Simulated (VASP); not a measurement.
Consider the following.

```
CELL_PARAMETERS angstrom
      1.82678    -3.16408     0.00000
      1.82678     3.16408     0.00000
      0.00000     0.00000     6.01747
ATOMIC_POSITIONS crystal
  Sn 0.00000 0.00000 0.00000
  S  0.33333 0.66667 0.24495
  S  0.66667 0.33333 0.75505
```

Computed with PBEsol GGA, VASP's PBE PAW potentials (set 64) (plane waves; VASP). Numerical set-up: 480 eV cut-off, 10×10×6 Γ-centred mesh, Gaussian smearing of 0.050 eV, potentials Sn_d S.

Without a dispersion term in the relaxation, distances and binding between the weakly bound layers, chains or molecules are unreliable, and so is what depends on them.

Each row applies one change to this cell, which was relaxed at other settings and keeps the small stress of the first row; at a fixed cut-off the stress holds a Pulay part, so it need not integrate to ΔE exactly. Stress is in GPa, positive when the cell is compressed.

| change | ΔE (meV/atom) | σxx | σyy | σzz | largest shear component, with its sign (GPa) |
|---|---|---|---|---|---|
| none | 0.0 | -0.17 | -0.17 | -0.04 | 0.00 |
| isotropic strain of +0.5 % with the ions relaxed | 0.6 | -0.92 | -0.92 | -0.10 | 0.00 |
| isotropic strain of -0.5 % with the ions relaxed | 0.6 | 0.69 | 0.69 | 0.19 | 0.00 |
| isotropic strain of +1.0 % with the ions relaxed | 2.5 | -1.65 | -1.65 | -0.21 | 0.00 |
| isotropic strain of -1.0 % with the ions relaxed | 2.5 | 1.58 | 1.58 | 0.38 | 0.00 |
| isotropic strain of +1.5 % with the ions relaxed | 5.5 | -2.30 | -2.30 | -0.24 | 0.00 |
| isotropic strain of -1.5 % with the ions relaxed | (withheld) | (withheld) | (withheld) | (withheld) | (withheld) |
| isotropic strain of +2.0 % with the ions relaxed | 9.5 | -2.95 | -2.95 | -0.32 | 0.00 |
| isotropic strain of -2.0 % with the ions relaxed | (withheld) | (withheld) | (withheld) | (withheld) | (withheld) |
| isotropic strain of +2.5 % with the ions relaxed | 14.6 | -3.54 | -3.54 | -0.36 | 0.00 |
| isotropic strain of -2.5 % with the ions relaxed | 17.1 | 4.58 | 4.58 | 1.12 | 0.00 |
| isotropic strain of +3.0 % with the ions relaxed | 20.6 | -4.09 | -4.09 | -0.39 | 0.00 |
| isotropic strain of -3.0 % with the ions relaxed | 25.1 | 5.71 | 5.71 | 1.46 | 0.00 |

Q: Some entries are withheld; supply them.

A: 
- isotropic strain of -2.0 % with the ions relaxed, ΔE (meV/atom): 10.7
- isotropic strain of -2.0 % with the ions relaxed, σxx: 3.51
- isotropic strain of -2.0 % with the ions relaxed, σyy: 3.51
- isotropic strain of -2.0 % with the ions relaxed, σzz: 0.82
- isotropic strain of -2.0 % with the ions relaxed, largest shear component, with its sign (GPa): 0.00
- isotropic strain of -1.5 % with the ions relaxed, ΔE (meV/atom): 5.9
- isotropic strain of -1.5 % with the ions relaxed, σxx: 2.51
- isotropic strain of -1.5 % with the ions relaxed, σyy: 2.51
- isotropic strain of -1.5 % with the ions relaxed, σzz: 0.57
- isotropic strain of -1.5 % with the ions relaxed, largest shear component, with its sign (GPa): 0.00

Failed runs are left out, and for metals the shear rows, which the mesh's noise covers.

The compound is SnS2 in the 1T layered structure.
